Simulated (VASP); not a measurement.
Method: PBE GGA, VASP's PBE PAW potentials (set 64) (plane waves; VASP).

Gaps are without spin-orbit coupling, and the cells were relaxed without a dispersion correction.

Problem. Order these relaxed crystals by band gap, smallest first: PtSe2, P-3m1 (164); MgH2, P4_2/mnm (136); Be2C, Fm-3m (225); BaHfO3, Pm-3m (221).

Solution. PtSe2, P-3m1 (164) (0.57 eV), Be2C, Fm-3m (225) (1.16 eV), BaHfO3, Pm-3m (221) (3.54 eV), MgH2, P4_2/mnm (136) (3.73 eV). The gap of PtSe2 comes from its layers, which PBE without dispersion leaves too far apart (c = 6.06 Å); real bulk PtSe2 is a semimetal.
